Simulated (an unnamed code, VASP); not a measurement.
Ti4W in VASP and in the unnamed code

```
Ti W
1.0
     2.88130    0.00000    0.00000
    -1.44065    2.49527    0.00000
     0.00000    0.00000    9.26475
Ti W
4 1
Direct
  0.33333 0.66667 0.86586
  0.33333 0.66667 0.37680
  0.66667 0.33333 0.13414
  0.66667 0.33333 0.62320
  0.00000 0.00000 0.00000
```

Change from the starting cell: species swapped into the Co4H type (P-3m1, No. 164).

Alike in both runs: task relaxation of cell and atoms; functional PBE; k mesh 6 × 6 × 2; occupations gaussian, width 0.1 eV; no spin polarisation.

|  | VASP | unnamed code |
| --- | --- | --- |
| version | VASP 6.6.1 | unnamed code |
| potentials or method | VASP PAW PBE potentials, release 64 (Ti_sv, W_sv) | scalar-relativistic, plane waves, PAW |
| plane-wave cutoff (eV) | 600 | 420 |
| valence electrons in the cell | 62 | 62 |

|  | VASP | unnamed code | unnamed code less VASP |
| --- | --- | --- | --- |
| gap on the k mesh at the Fermi level, each at its own relaxed structure (eV) | none | none | - |
| relaxed volume (Å³/atom) | 16.96 | 17.04 | +0.073 |
| relaxed cell length with the largest relative difference (Å) | 11.825 | 11.859 | +0.0343 |
| energy change over the relaxation (meV/atom) | -2596 | -2524 | +71.9 |

A gap of «none» marks a metal or a gap that the smearing closes.

Caveats: the k mesh is coarse (spacing up to 0.42 Å⁻¹), so the values aren't converged; the volume moved by over 15 % (VASP). Spin-orbit coupling is left out, which matters for the levels of W.

How long it took:

|  | VASP | unnamed code |
| --- | --- | --- |
| wall time | not given | 49 s |
| run on | 1 core | 1 thread |
| processor | Intel Xeon Platinum 8488C (Sapphire Rapids) | Arm Neoverse V1 |
| launch command | `mpirun -np 1 vasp_std > vasp.out` | `dft run input.yaml --threads 1 --pin off --max-ram 2560MiB --backend cpu --events-out ev --progress --plain --runs-dir out` |

Each run was timed once on a host shared with other jobs, which can slow it. The unnamed code's time covers its whole relaxation, of 15 steps. The unnamed code was a development build.
